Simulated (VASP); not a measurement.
Level of theory: revPBE GGA, VASP's PBE PAW potentials (set 64) (plane waves; VASP).

VASP ran on this input.

INCAR:
```
! general
SYSTEM  = TiS2
PREC    = Accurate
ENCUT   = 520   ! plane-wave cut-off (eV)
LREAL   = .FALSE.   ! projection in real space or not
LASPH   = .TRUE.   ! aspherical one-centre terms
ICHARG  = 11

! electronic loop
EDIFF   = 1E-7
NELM    = 100   ! most electronic steps
ALGO    = Normal   ! blocked Davidson
LMAXMIX = 4

! smearing
ISMEAR  = 0
SIGMA   = 0.05   ! width (eV)

! functional
GGA     = RE   ! revPBE

! output
LWAVE   = .FALSE.
LCHARG  = .FALSE.
LORBIT  = 11   ! lm-projected
```

POSCAR:
```
TiS2
1
    1.7237536547    -2.9856292927    -0.0000000000
    1.7237536547     2.9856292927     0.0000000000
    0.0000000000     0.0000000000     7.2310891929
Ti S
1 2
Direct
  0.0000000000   0.0000000000   0.0000000000
  0.3333330000   0.6666670000   0.1959859708
  0.6666670000   0.3333330000   0.8040140292
```

### KPOINTS
```
k-points along high-symmetry lines
10
Line-mode
Reciprocal
  0.000000   0.000000   0.000000 ! GAMMA
  0.500000  -0.000000   0.000000 ! M

  0.500000  -0.000000   0.000000 ! M
  0.333333   0.333333   0.000000 ! K

  0.333333   0.333333   0.000000 ! K
  0.000000   0.000000   0.000000 ! GAMMA

  0.000000   0.000000   0.000000 ! GAMMA
  0.000000   0.000000   0.500000 ! A

  0.000000   0.000000   0.500000 ! A
  0.500000  -0.000000   0.500000 ! L

  0.500000  -0.000000   0.500000 ! L
  0.333333   0.333333   0.500000 ! H

  0.333333   0.333333   0.500000 ! H
  0.000000   0.000000   0.500000 ! A

  0.500000  -0.000000   0.500000 ! L
  0.500000  -0.000000   0.000000 ! M

  0.333333   0.333333   0.500000 ! H
  0.333333   0.333333   0.000000 ! K
```

POTCAR, in this order: Ti_sv S (PBE.64 set). Program: vasp_std. Read from the step before: CHGCAR.

### Question
What will the output report for the number of irreducible k-points (NKPTS), largest plane-wave count, number of space-group operations, FFT grid (NGX, NGY, NGZ)?

### Answer

- number of irreducible k-points (NKPTS) = 90
- largest plane-wave count = 2026
- number of space-group operations = 12
- FFT grid (NGX, NGY, NGZ) = 28 × 28 × 54

The compound is TiS2 in the 1T layered structure. It was relaxed first, which changed the volume by +30 %, mostly by stretching c from 5.70 to 7.23 Å: revPBE without a dispersion correction hardly binds the layers. The plane-wave count and the grid along c belong to this overstretched cell.
